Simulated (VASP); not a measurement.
A cell of BAs (zinc blende) near equilibrium:

```xyz
2
Lattice="0.0000 2.4082 2.4082 2.4082 0.0000 2.4082 2.4082 2.4082 0.0000" Properties=species:S:1:pos:R:3 pbc="T T T"
B      0.0000     0.0000     0.0000
As     1.2041     1.2041     1.2041
```

Calculation: PBE GGA, VASP's PBE PAW potentials (set 64) (plane waves; VASP 6.6.1).

```json
[
 {"run": "as it is", "ΔE (meV/atom)": "0.0", "σxx": "0.00", "σyy": "0.00", "σzz": "0.00", "largest shear component, with its sign (GPa)": "0.00", "gap (eV)": "1.20"},
 {"run": "after one change", "ΔE (meV/atom)": "1.6", "σxx": "0.05", "σyy": "0.05", "σzz": "0.02", "largest shear component, with its sign (GPa)": "2.40", "gap (eV)": "1.17"}
]
```
Stress is in GPa, positive when the cell is compressed; gaps are those on the k-mesh, and 0.00 means metallic.

### Question
Which change was made?
(A) biaxial strain of +2.0 % in the xz plane
(B) isotropic strain of +4.0 %
(C) isotropic strain of -0.5 %
(D) shear strain γ_xy = -1.5 %

### Answer
D, shear strain γ_xy = -1.5 %

The compound is BAs in the zinc blende structure.
